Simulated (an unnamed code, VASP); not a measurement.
# Cross-check of Cu3Ni4 (Ni(111) / 6 layers Cu(111) / Ni(111)) between VASP and the unnamed code, part 2 of 2

Wanted: the spread between two codes on one cell, functional and k mesh. The cell is taken from a series of runs on this material, whose earlier steps may have relaxed, scaled, displaced or heated it; both programs get it as it stands.

VASP 6.6.1 and the unnamed code.

So far: Starting point; the unnamed code: single point, PBEsol.

## (3) VASP: single point, PBEsol

Level of this step: PBEsol, spin-polarised from a ferromagnetic start; plane waves and PAW (Ni, Cu) (VASP).

The same cell, functional, mesh and smearing now go to VASP, with its own data sets.

Lines of VASP's logs that name or quote its potential files are left out.

INCAR reads:

```
SYSTEM = Cu3Ni4
PREC = Accurate
ENCUT = 520
EDIFF = 1E-06
NELM = 200
ISMEAR = -1
SIGMA = 0.1
LREAL = .FALSE.
ALGO = Normal
GGA = PS
NBANDS = 100
ISPIN = 2
MAGMOM = 0.67 0.67 0.66 0.49 0.49 0.66 0.67 0.67 -0 -0 -0 -0 -0 -0
LASPH = .TRUE.
LMAXMIX = 4
LORBIT = 11
LWAVE = .FALSE.
LCHARG = .FALSE.
ISIF = 2
GGA_COMPAT = .FALSE.
KPAR = 4
```

POSCAR reads:

```
Cu3Ni4
1.0
    2.4918442969      0.0000000000      0.0000000000
   -1.2459221485      2.1580004634      0.0000000000
   -1.2459221485      0.7193334878     29.4540461301
Ni Cu
8 6
Direct
    0.0115127496      0.9884872504      0.0345382487
    0.3678715822      0.6321284178      0.1036147464
    0.7242304147      0.2757695853      0.1726912441
    0.0805892473      0.9194107527      0.2417677417
    0.5860774194      0.4139225806      0.7582322581
    0.9424362520      0.0575637481      0.8273087557
    0.2987950845      0.7012049155      0.8963852534
    0.6551539171      0.3448460829      0.9654617511
    0.4378627752      0.5621372248      0.3135883254
    0.7960509984      0.2039490016      0.3881529952
    0.1542392217      0.8457607783      0.4627176650
    0.5124274450      0.4875725550      0.5372823348
    0.8706156682      0.1293843318      0.6118470046
    0.2288038915      0.7711961085      0.6864116744
```

KPOINTS reads:

```
Automatic mesh
0
Gamma
17 17 1
0 0 0
```

Potentials, in the order of the species: Ni and Cu (PBE family, release 64).

Launch:

```sh
$ mpirun -np 4 vasp_std
```

Numbers of over 12 decimals in the logs are rounded to 6 here.

The log of the run:

```text
[banner, memory and clock lines left out]
running    4 mpi-ranks, on    1 nodes
 distrk:  each k-point on    1 cores,    4 groups
 distr:  one band on    1 cores,    1 groups

 POSCAR found type information on POSCAR NiCu
 POSCAR found :  2 types and      14 ions
|                                                                             |
|               ----> ADVICE to this user running VASP <----                  |
|                                                                             |
|     You enforced a specific xc type in the INCAR file but a different       |
|     [... a line on the potential file left out ...]
|     I HOPE YOU KNOW WHAT YOU ARE DOING!                                     |
|                                                                             |

 LDA part: xc-table for (Slater+PW92), standard interpolation
|                                                                             |
|           W    W    AA    RRRRR   N    N  II  N    N   GGGG   !!!           |
|           W    W   A  A   R    R  NN   N  II  NN   N  G    G  !!!           |
|           W    W  A    A  R    R  N N  N  II  N N  N  G       !!!           |
|           W WW W  AAAAAA  RRRRR   N  N N  II  N  N N  G  GGG   !            |
|           WW  WW  A    A  R   R   N   NN  II  N   NN  G    G                |
|           W    W  A    A  R    R  N    N  II  N    N   GGGG   !!!           |
|                                                                             |
|     Your reciprocal lattice and k-lattice belong to different lattice       |
|     classes:                                                                |
|                                                                             |
|        The reciprocal lattice is rhombohedral (trigonal),                   |
|        whereas your k-lattice is base-centered monoclinic.                  |
|                                                                             |
|     Results are often still useful ...                                      |
|                                                                             |

 POSCAR, INCAR and KPOINTS ok, starting setup
 FFT: planning ... GRIDC
 FFT: planning ... GRID_SOFT
 FFT: planning ... GRID
 WAVECAR not read
 entering main loop
       N       E                     dE             d eps       ncg     rms          rms(c)
DAV:   1     0.134968447232E+04    0.13497E+04   -0.57796E+04 32408   0.235E+03
DAV:   2     0.127388932969E+03   -0.12223E+04   -0.11523E+04 32400   0.475E+02
DAV:   3    -0.795885330889E+02   -0.20698E+03   -0.18065E+03 32440   0.218E+02
DAV:   4    -0.912027300277E+02   -0.11614E+02   -0.11261E+02 36484   0.676E+01
DAV:   5    -0.914970193384E+02   -0.29429E+00   -0.29397E+00 38376   0.112E+01    0.366E+01
DAV:   6    -0.286654794184E+03   -0.19516E+03   -0.36376E+02 47060   0.557E+02    0.110E+02
DAV:   7    -0.913518591116E+02    0.19530E+03   -0.51882E+02 54852   0.134E+02    0.452E+01
DAV:   8    -0.144586536161E+03   -0.53235E+02   -0.14214E+02 42088   0.180E+02    0.922E+01
DAV:   9    -0.107655276674E+03    0.36931E+02   -0.15532E+02 44704   0.996E+01    0.610E+01
DAV:  10    -0.812445988631E+02    0.26411E+02   -0.74303E+01 43512   0.830E+01    0.254E+01
DAV:  11    -0.841722417131E+02   -0.29276E+01   -0.35056E+01 42416   0.116E+02    0.409E+01
DAV:  12    -0.765599632349E+02    0.76123E+01   -0.29512E+01 46296   0.691E+01    0.163E+01
DAV:  13    -0.773504408642E+02   -0.79048E+00   -0.13986E+01 40704   0.610E+01    0.272E+01
DAV:  14    -0.750660430123E+02    0.22844E+01   -0.12449E+01 38664   0.306E+01    0.123E+01
[...]
DAV:  39    -0.748259348680E+02   -0.31336E-04   -0.42973E-05 56940   0.222E-01    0.865E-02
DAV:  40    -0.748259451483E+02   -0.10280E-04   -0.39557E-05 62952   0.118E-01    0.688E-02
DAV:  41    -0.748259380696E+02    0.70787E-05   -0.10399E-05 43532   0.473E-02    0.606E-02
DAV:  42    -0.748259255771E+02    0.12492E-04   -0.16303E-06 25152   0.702E-02    0.547E-02
DAV:  43    -0.748259127171E+02    0.12860E-04   -0.49113E-06 28324   0.813E-02    0.361E-02
DAV:  44    -0.748259067124E+02    0.60047E-05   -0.46525E-06 30128   0.643E-02    0.218E-02
DAV:  45    -0.748259042034E+02    0.25090E-05   -0.48677E-06 28080   0.492E-02    0.638E-03
DAV:  46    -0.748259046586E+02   -0.45519E-06   -0.60863E-06 34032   0.123E-02
   1 F= -.74825905E+02 E0= -.74571291E+02  d E =-.509227E+00  mag=     4.5975
```

Hardware: 4 MPI ranks of Intel Xeon 6975P-C (Granite Rapids), shared host.

Parts of OUTCAR (step 3):

```text
ion  position               nearest neighbor table
   1  0.012  0.988  0.035-   8 2.49   8 2.49   8 2.49   2 2.49   2 2.49   2 2.49
   2  0.368  0.632  0.104-   3 2.49   1 2.49   1 2.49   3 2.49   3 2.49   1 2.49
   3  0.724  0.276  0.173-   4 2.49   4 2.49   4 2.49   2 2.49   2 2.49   2 2.49
   4  0.081  0.919  0.242-   3 2.49   3 2.49   3 2.49   9 2.56   9 2.56   9 2.56
   5  0.586  0.414  0.758-   6 2.49   6 2.49   6 2.49  14 2.56  14 2.56  14 2.56
   6  0.942  0.058  0.827-   5 2.49   5 2.49   5 2.49   7 2.49   7 2.49   7 2.49
   7  0.299  0.701  0.896-   8 2.49   6 2.49   8 2.49   6 2.49   6 2.49   8 2.49
   8  0.655  0.345  0.965-   1 2.49   1 2.49   1 2.49   7 2.49   7 2.49   7 2.49
   9  0.438  0.562  0.314-   4 2.56   4 2.56   4 2.56  10 2.63  10 2.63  10 2.63
  10  0.796  0.204  0.388-   9 2.63  11 2.63  11 2.63   9 2.63   9 2.63  11 2.63
  11  0.154  0.846  0.463-  10 2.63  12 2.63  10 2.63  12 2.63  12 2.63  10 2.63
  12  0.512  0.488  0.537-  13 2.63  11 2.63  11 2.63  13 2.63  13 2.63  11 2.63
  13  0.871  0.129  0.612-  12 2.63  14 2.63  14 2.63  12 2.63  12 2.63  14 2.63
  14  0.229  0.771  0.686-   5 2.56   5 2.56   5 2.56  13 2.63  13 2.63  13 2.63

  LATTYP: Found a trigonal (rhomboedric) cell.
 ALAT       =    29.4891606544
 COS(alpha) =     0.9964298457

 Subroutine GETGRP returns: Found 12 space group operations
 (whereof  6 operations were pure point group operations)

The static configuration has the point symmetry C_3v.
 The point group associated with its full space group is D_3d.

 Found     81 irreducible k-points:

   k-points           NKPTS =     81   k-points in BZ     NKDIM =     81   number of bands    NBANDS=    100

   dimension x,y,z NGX =    20 NGY =   20 NGZ =  224
   dimension x,y,z NGXF=    40 NGYF=   40 NGZF=  448

   ENCUT  =  520.0 eV  38.22 Ry    6.18 a.u.   4.63  4.63 54.83*2*pi/ulx,y,z

   NELECT =     146.0000    total number of electrons

 k-points in reciprocal lattice and weights: Automatic mesh
   0.00000000  0.00000000  0.00000000       0.003
   0.05882353  0.00000000 -0.00000000       0.014
   0.11764706 -0.00000000 -0.00000000       0.014
   0.17647059  0.00000000 -0.00000000       0.014
   0.23529412 -0.00000000 -0.00000000       0.014
   0.29411765  0.00000000 -0.00000000       0.014
   0.35294118  0.00000000  0.00000000       0.014
   0.41176471 -0.00000000 -0.00000000       0.014
   0.47058824 -0.00000000 -0.00000000       0.014
[...]
0.47058824  0.47058824 -0.00000000       0.007
  -0.47058824  0.47058824  0.00000000       0.007

 average (electrostatic) potential at core
       1 -82.7522       2 -82.7551       3 -82.7361       4 -82.5784       5 -82.5784
       6 -82.7361       7 -82.7551       8 -82.7522       9 -62.6014      10 -62.6605
      11 -62.6865      12 -62.6865      13 -62.6605      14 -62.6014

 E-fermi :   8.3063

 spin component 1
 k-point     1 :       0.0000    0.0000    0.0000
  band No.  band energies     occupation
    ...
     80       7.6871      0.99796
     81       7.7032      0.99760
     82       7.7032      0.99760
     83       7.7452      0.99636
     84       7.7452      0.99636
     85      11.8352      0.00000
     86      13.5316      0.00000
     87      14.3409      0.00000
     88      16.2650      0.00000
     89      16.4345      0.00000
    ...

 k-point     2 :       0.0588    0.0000   -0.0000
  band No.  band energies     occupation
    ...
     79       7.5581      0.99944
     80       7.7060      0.99753
     81       7.7488      0.99622
     82       7.7903      0.99429
     83       8.0734      0.91122
     84       8.5177      0.10771
     85      11.8850      0.00000
     86      13.5990      0.00000
     87      14.3862      0.00000
     88      16.3315      0.00000
    ...

 k-point     3 :       0.1176   -0.0000   -0.0000
  band No.  band energies     occupation
    ...
     77       7.5656      0.99939
     78       7.6026      0.99912
     79       7.7133      0.99735
     80       7.7587      0.99583
     81       7.8452      0.99015
     82       8.3579      0.37379
     83       8.7297      0.01429
     84       9.4265      0.00001
     85      12.0439      0.00000
     86      13.8063      0.00000
    ...

 k-point     4 :       0.1765    0.0000   -0.0000
  band No.  band energies     occupation
    ...
     76       7.5736      0.99934
     77       7.6800      0.99810
     78       7.7221      0.99710
     79       7.7720      0.99524
     80       8.0436      0.93253
     81       8.3126      0.48409
     82       9.1195      0.00029
     83       9.4454      0.00001
     84      10.4226      0.00000
     85      12.3371      0.00000
    ...

 k-point     5 :       0.2353   -0.0000   -0.0000
  band No.  band energies     occupation
    ...
     75       7.4675      0.99977
     76       7.5800      0.99930
     77       7.7298      0.99687
     78       7.7857      0.99455
     79       7.9791      0.96346
     80       8.5449      0.08423
     81       8.8274      0.00543
     82       9.9784      0.00000
     83      10.1826      0.00000
     84      11.4948      0.00000
    ...

 k-point     6 :       0.2941    0.0000   -0.0000
  band No.  band energies     occupation
    ...
     74       7.5777      0.99932
     75       7.5913      0.99922
     76       7.7328      0.99678
     77       7.7367      0.99665
     78       7.7983      0.99382
     79       8.3280      0.44588
     80       9.1068      0.00033
     81       9.4248      0.00001
     82      10.8950      0.00000
     83      10.9381      0.00000
    ...

  Total       -5.9072628     -5.9072628    -11.6272250      0.0000000      0.0000000      0.0000000
  in kB      -59.7557188    -59.7557188   -117.6167729      0.0000000      0.0000000      0.0000000
  external PRESSURE =     -79.0427368 kB  Pullay stress =       0.0000000 kB

  energy-cutoff  :      520.00
  volume of cell :      158.39
      direct lattice vectors                 reciprocal lattice vectors
     2.491844297  0.000000000  0.000000000     0.401309183  0.231695965  0.011317064
    -1.245922149  2.158000463  0.000000000     0.000000000  0.463391930 -0.011317064
    -1.245922149  0.719333488 29.454046130     0.000000000  0.000000000  0.033951193

 POSITION                                       TOTAL-FORCE (eV/Angst)
 -----------------------------------------------------------------------------------
     -1.24592      2.15800      1.01729        -0.000000     -0.000000      0.003284
      0.00000      1.43867      3.05187        -0.000000     -0.000000      0.005493
      1.24592      0.71933      5.08646        -0.000000     -0.000000      0.028450
     -1.24592      2.15800      7.12104        -0.000000     -0.000000      0.022523
      0.00000      1.43867     22.33301         0.000000      0.000000     -0.022523
      1.24592      0.71933     24.36759         0.000000      0.000000     -0.028450
     -1.24592      2.15800     26.40217         0.000000      0.000000     -0.005493
      0.00000      1.43867     28.43675         0.000000      0.000000     -0.003284
      0.00000      1.43867      9.23645        -0.000000     -0.000000      0.045488
      1.24592      0.71933     11.43268         0.000000      0.000000     -0.004358
     -1.24592      2.15800     13.62891         0.000000      0.000000     -0.007322
      0.00000      1.43867     15.82514        -0.000000     -0.000000      0.007322
      1.24592      0.71933     18.02137        -0.000000     -0.000000      0.004358
     -1.24592      2.15800     20.21760         0.000000      0.000000     -0.045488
 -----------------------------------------------------------------------------------
    total drift:                               -0.000059      0.000035     -0.000075

  FREE ENERGIE OF THE ION-ELECTRON SYSTEM (eV)
  ---------------------------------------------------
  free  energy   TOTEN  =       -74.8259046586 eV

  energy  without entropy=      -74.3166774954  energy(sigma->0) =      -74.57129108

 total charge
# of ion       s       p       d       tot
------------------------------------------
    1        0.498   0.498   8.307   9.303
    2        0.498   0.498   8.306   9.302
    3        0.497   0.497   8.306   9.300
    4        0.487   0.473   8.324   9.284
    5        0.487   0.473   8.324   9.284
    6        0.497   0.497   8.306   9.300
    7        0.498   0.498   8.306   9.302
    8        0.498   0.498   8.307   9.303
    9        0.457   0.403   9.165  10.025
   10        0.454   0.387   9.169  10.010
   11        0.454   0.387   9.169  10.010
   12        0.454   0.387   9.169  10.010
   13        0.454   0.387   9.169  10.010
   14        0.457   0.403   9.165  10.025
--------------------------------------------------
tot          6.688   6.285 121.493 134.467

 magnetization (x)
# of ion       s       p       d       tot
------------------------------------------
    1       -0.006  -0.023   0.660   0.631
    2       -0.006  -0.023   0.663   0.634
    3       -0.005  -0.020   0.646   0.621
    4       -0.004  -0.015   0.476   0.456
    5       -0.004  -0.015   0.476   0.456
    6       -0.005  -0.020   0.646   0.621
    7       -0.006  -0.023   0.663   0.634
    8       -0.006  -0.023   0.660   0.631
    9       -0.002  -0.006   0.004  -0.003
   10       -0.000   0.000  -0.001  -0.000
   11       -0.000   0.000  -0.000  -0.000
   12       -0.000   0.000  -0.000  -0.000
   13       -0.000   0.000  -0.001  -0.000
   14       -0.002  -0.006   0.004  -0.003
--------------------------------------------------
tot         -0.047  -0.173   4.898   4.677

[... 6 further parts left out ...]
```

The run ends at a pressure of -7.90 GPa, with forces up to 0.045 eV/Å.

## (4) Comparison

Known differences besides the potentials themselves: VASP starts from the moments at which the unnamed code ended; the data sets hold 258 valence electrons in the unnamed code (on its default PAW (the set named soft_2) files) and 146 in VASP; the cutoff is 420 eV in the unnamed code and 520 eV in VASP; the unnamed code makes its cores anew for this functional, VASP keeps those of its PBE data sets; site moments are counted in spheres of each program's own size. Total energies have different zeros and are not compared.

Both answers:

```csv
quantity,unnamed code,VASP,difference
total moment (μB),4.72,4.60,+0.13
moment on Ni2 (μB),0.68,0.63,+0.04
moment on Ni7 (μB),0.68,0.63,+0.04
moment on Ni8 (μB),0.67,0.63,+0.04
moment on Ni1 (μB),0.67,0.63,+0.04
moment on Ni6 (μB),0.66,0.62,+0.04
moment on Ni3 (μB),0.66,0.62,+0.04
moment on Ni4 (μB),0.49,0.46,+0.04
moment on Ni5 (μB),0.49,0.46,+0.04
```

## (5) What came out

| Item | Value |
| --- | --- |
| difference in total moment (single point, PBEsol) | 0.13 μB |

**Reading.** The difference in total moment is 0.13 μB (single point, PBEsol). The data sets hold unlike numbers of valence electrons (258 in the unnamed code and 146 in VASP), so part of the differences may come from the potentials. How closely two codes agree says nothing of how well the functional describes the real material.

[Lines on the potential files, build, host, timing and source positions are cut from VASP's logs without a mark.]

[Logs are printed without paths, hosts, clocks, repeated set-up lines and the standing remarks that a program may print on its own settings, such as how far it seeks lower states.]

[Hosts, paths, dates, database ids (printed as entryN), source tags and the programs' standing remarks are cut or masked in the printed files.]

[VASP runs that did not converge can be left out without a line of their own.]
